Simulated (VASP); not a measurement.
Output of a VASP run:

OUTCAR:
```
 ion  position               nearest neighbor table
   1  0.000  0.000  0.000-   2 2.78   2 2.78   2 2.78   2 2.78
   2  0.250  0.250  0.250-   1 2.78   1 2.78   1 2.78   1 2.78
  LATTYP: Found a face centered cubic cell.
 ALAT       =     6.4184116512
 Subroutine PRICEL returns:
 Original cell was already a primitive cell.
 Subroutine GETGRP returns: Found 48 space group operations
The static configuration has the point symmetry T_d .
 The point group associated with its full space group is O_h .
The dynamic configuration has the point symmetry T_d .
 Subroutine INISYM returns: Found 48 space group operations
 Subroutine IBZKPT returns following result:
 Found     47 irreducible k-points:

 Following reciprocal coordinates:
            Coordinates               Weight
  0.000000  0.000000  0.000000      1.000000
  0.100000  0.000000  0.000000      8.000000
  0.200000  0.000000  0.000000      8.000000
  0.300000  0.000000  0.000000      8.000000
  0.400000  0.000000  0.000000      8.000000
  0.500000  0.000000  0.000000      4.000000
  0.100000  0.100000  0.000000      6.000000
  0.200000  0.100000  0.000000     24.000000
  0.300000  0.100000  0.000000     24.000000
  0.400000  0.100000  0.000000     24.000000
  0.500000  0.100000  0.000000     24.000000
 -0.400000  0.100000  0.000000     24.000000
 -0.300000  0.100000  0.000000     24.000000
 -0.200000  0.100000  0.000000     24.000000
 -0.100000  0.100000  0.000000     12.000000
  0.200000  0.200000  0.000000      6.000000
  0.300000  0.200000  0.000000     24.000000
  0.400000  0.200000  0.000000     24.000000
  0.500000  0.200000  0.000000     24.000000
 -0.400000  0.200000  0.000000     24.000000
 -0.300000  0.200000  0.000000     24.000000
 -0.200000  0.200000  0.000000     12.000000
  0.300000  0.300000  0.000000      6.000000
  0.400000  0.300000  0.000000     24.000000
  0.500000  0.300000  0.000000     24.000000
 -0.400000  0.300000  0.000000     24.000000
 -0.300000  0.300000  0.000000     12.000000
  0.400000  0.400000  0.000000      6.000000
  0.500000  0.400000  0.000000     24.000000
 -0.400000  0.400000  0.000000     12.000000
  0.500000  0.500000  0.000000      3.000000
  0.300000  0.200000  0.100000     24.000000
  0.400000  0.200000  0.100000     48.000000
  0.500000  0.200000  0.100000     48.000000
 -0.400000  0.200000  0.100000     24.000000
  0.400000  0.300000  0.100000     24.000000
  0.500000  0.300000  0.100000     48.000000
 -0.400000  0.300000  0.100000     48.000000
 -0.300000  0.300000  0.100000     48.000000
 -0.200000  0.300000  0.100000     24.000000
   k-points           NKPTS =     47   k-points in BZ     NKDIM =     47   number of bands    NBANDS=     18
   number of dos      NEDOS =    301   number of ions     NIONS =      2
   total plane-waves  NPLWV =  46656
   dimension x,y,z NGX =    36 NGY =   36 NGZ =   36
   dimension x,y,z NGXF=    72 NGYF=   72 NGZF=   72
   ions per type =               2
   PREC   = accura    normal or accurate (medium, high low for compatibility)
   ISTART =      0    job   : 0-new  1-cont  2-samecut
   ICHARG =      2    charge: 1-file 2-atom 10-const
   ISPIN  =      1    spin polarized calculation?
   LNONCOLLINEAR =      F non collinear calculations
   LSORBIT =      F    spin-orbit coupling
   INIWAV =      1    electr: 0-lowe 1-rand  2-diag
   ENCUT  =  500.0 eV  36.75 Ry    6.06 a.u.   8.27  8.27  8.27*2*pi/ulx,y,z
   NELM   =    100;   NELMIN=  2; NELMDL= -5     # of ELM steps
   EDIFF  = 0.1E-05   stopping-criterion for ELM
   LREAL  =      F    real-space projection
   NLSPLINE    = F    spline interpolate recip. space projectors
   LMAXMIX     =    4 max onsite mixed and CHGCAR
   VOSKOWN=      0    Vosko Wilk Nusair interpolation
   EDIFFG = -.2E-01   stopping-criterion for IOM
   NSW    =     40    number of steps for IOM
   NBLOCK =      1;   KBLOCK =     40    inner block; outer block
...
```

### OSZICAR
```
       N       E                     dE             d eps       ncg     rms          rms(c)
DAV:   1     0.204700381010E+03    0.20470E+03   -0.14809E+04  1694   0.221E+03
DAV:   2     0.119215458933E+02   -0.19278E+03   -0.19025E+03  1696   0.436E+02
DAV:   3    -0.701657127221E+01   -0.18938E+02   -0.18814E+02  1874   0.145E+02
DAV:   4    -0.762873199719E+01   -0.61216E+00   -0.61098E+00  1888   0.284E+01
DAV:   5    -0.765329241712E+01   -0.24560E-01   -0.24559E-01  2270   0.533E+00    0.343E+00
DAV:   6    -0.760494359273E+01    0.48349E-01   -0.32878E-02  2044   0.245E+00    0.200E+00
DAV:   7    -0.758137674444E+01    0.23567E-01   -0.55879E-02  1844   0.263E+00    0.174E-01
DAV:   8    -0.758323529382E+01   -0.18585E-02   -0.54200E-03  1804   0.906E-01    0.626E-02
DAV:   9    -0.758363734931E+01   -0.40206E-03   -0.56716E-04  1978   0.155E-01    0.165E-02
DAV:  10    -0.758364884573E+01   -0.11496E-04   -0.37806E-05  2056   0.619E-02    0.604E-03
DAV:  11    -0.758365262806E+01   -0.37823E-05   -0.85789E-06  1366   0.178E-02    0.175E-03
DAV:  12    -0.758365283776E+01   -0.20970E-06   -0.29541E-07  1224   0.581E-03
   1 F= -.34578152E+01 E0= -.34578802E+01  d E =-.345782E+01
       N       E                     dE             d eps       ncg     rms          rms(c)
DAV:   1    -0.146005920348E+02   -0.70169E+01   -0.13657E+02  1926   0.177E+02    0.156E+01
DAV:   2    -0.819618287608E+01    0.64044E+01   -0.14382E+01  2130   0.768E+01    0.622E+00
DAV:   3    -0.705202269270E+01    0.11442E+01   -0.27560E+00  2188   0.291E+01    0.136E+00
DAV:   4    -0.696856409382E+01    0.83459E-01   -0.17548E-01  2020   0.363E+00    0.202E-01
DAV:   5    -0.696839116072E+01    0.17293E-03   -0.53924E-03  2250   0.978E-01    0.120E-01
DAV:   6    -0.696808148898E+01    0.30967E-03   -0.17224E-03  1788   0.508E-01    0.298E-02
DAV:   7    -0.696807122270E+01    0.10266E-04   -0.12045E-04  2156   0.166E-01    0.949E-03
DAV:   8    -0.696807552954E+01   -0.43068E-05   -0.33463E-05  1736   0.589E-02    0.640E-03
DAV:   9    -0.696807662731E+01   -0.10978E-05   -0.19697E-06  1480   0.185E-02    0.247E-03
DAV:  10    -0.696807710521E+01   -0.47790E-06   -0.25649E-07   870   0.706E-03
   2 F= -.34292561E+01 E0= -.34292945E+01  d E =0.285591E-01
       N       E                     dE             d eps       ncg     rms          rms(c)
DAV:   1    -0.935128175659E+01   -0.23832E+01   -0.47252E+01  1852   0.138E+02    0.745E+00
DAV:   2    -0.779673179945E+01    0.15545E+01   -0.25982E+00  2158   0.295E+01    0.345E+00
DAV:   3    -0.739552884605E+01    0.40120E+00   -0.12924E+00  2204   0.195E+01    0.495E-01
DAV:   4    -0.737759843875E+01    0.17930E-01   -0.84692E-02  2168   0.416E+00    0.185E-01
DAV:   5    -0.737566284302E+01    0.19356E-02   -0.44672E-03  2244   0.111E+00    0.586E-02
DAV:   6    -0.737541812870E+01    0.24471E-03   -0.63288E-04  2458   0.218E-01    0.196E-02
DAV:   7    -0.737540763645E+01    0.10492E-04   -0.43511E-05  2120   0.900E-02    0.549E-03
DAV:   8    -0.737541115634E+01   -0.35199E-05   -0.44880E-06  1370   0.148E-02    0.184E-03
DAV:   9    -0.737541199302E+01   -0.83668E-06   -0.12485E-06  1330   0.175E-02
   3 F= -.35349276E+01 E0= -.35349434E+01  d E =-.771124E-01
```

### OUTCAR
```
------------------------ aborting loop because EDIFF is reached ----------------------------------------
  FORCE on cell =-STRESS in cart. coord.  units (eV):
  Direction    XX          YY          ZZ          XY          YZ          ZX
  --------------------------------------------------------------------------------------
  Total        3.8049206      3.8049206      3.8049206      0.0000000      0.0000000     -0.0000000
  in kB       99.0739775     99.0739775     99.0739775      0.0000000      0.0000000     -0.0000000
  external PRESSURE =      -0.9260225 kB  Pullay stress =     100.0000000 kB
  volume of cell :       61.53
      direct lattice vectors                 reciprocal lattice vectors
     0.000000000  3.133445867  3.133445867    -0.159568737  0.159568737  0.159568737
     3.133445867  0.000000000  3.133445867     0.159568737 -0.159568737  0.159568737
     3.133445867  3.133445867  0.000000000     0.159568737  0.159568737 -0.159568737
 POSITION                                       TOTAL-FORCE (eV/Angst)
 -----------------------------------------------------------------------------------
      0.00000      0.00000      0.00000        -0.000000     -0.000000     -0.000000
      1.56672      1.56672      1.56672         0.000000      0.000000      0.000000
 -----------------------------------------------------------------------------------
    total drift:                                0.000000      0.000000      0.000000
  FREE ENERGIE OF THE ION-ELECTRON SYSTEM (eV)
  ---------------------------------------------------
  free  energy   TOTEN  =        -7.3754119930 eV

  energy  without entropy=       -7.3754592128  energy(sigma->0) =       -7.37542773
  enthalpy is  TOTEN    =        -3.5349276212 eV   P V=        3.8404843718

 reached required accuracy - stopping structural energy minimisation
```
(Selected blocks of OUTCAR.)

### POSCAR
```
Sn
1
    0.0000000000     3.2092058256     3.2092058256
    3.2092058256     0.0000000000     3.2092058256
    3.2092058256     3.2092058256     0.0000000000
Sn
2
Direct
  0.0000000000   0.0000000000   0.0000000000
  0.2500000000   0.2500000000   0.2500000000
```

### Question
Write an INCAR and KPOINTS that could have produced this output.

### Answer
One answer among several that fit: the input of the run itself, PBE GGA, plane waves, VASP's PBE PAW potentials (set 64).

### INCAR
```
SYSTEM = Sn
PREC = Accurate
ENCUT = 500
EDIFF = 1E-6
NELM = 100
ALGO = Normal
LREAL = .FALSE.
LASPH = .TRUE.
ISMEAR = 1
SIGMA = 0.1
GGA = PE
LMAXMIX = 4
LWAVE = .FALSE.
LCHARG = .FALSE.
IBRION = 2
ISIF = 3
NSW = 40
EDIFFG = -0.02
PSTRESS = 100
```

**KPOINTS**
```
kpoints
0
G
 10 10 10
0 0 0
```

POTCAR, in this order: Sn_d (PBE.64 set). Program: vasp_std.

Energy and stress use the plane-wave basis of the starting cell.

The compound is Sn in the diamond structure, grey tin, stable below 13 °C at ambient pressure. This run relaxes it under an external pressure of 10 GPa, where denser phases of tin are stable instead, so the squeezed diamond structure is hypothetical. Symmetry was kept, so distortions that lower it aren't found.
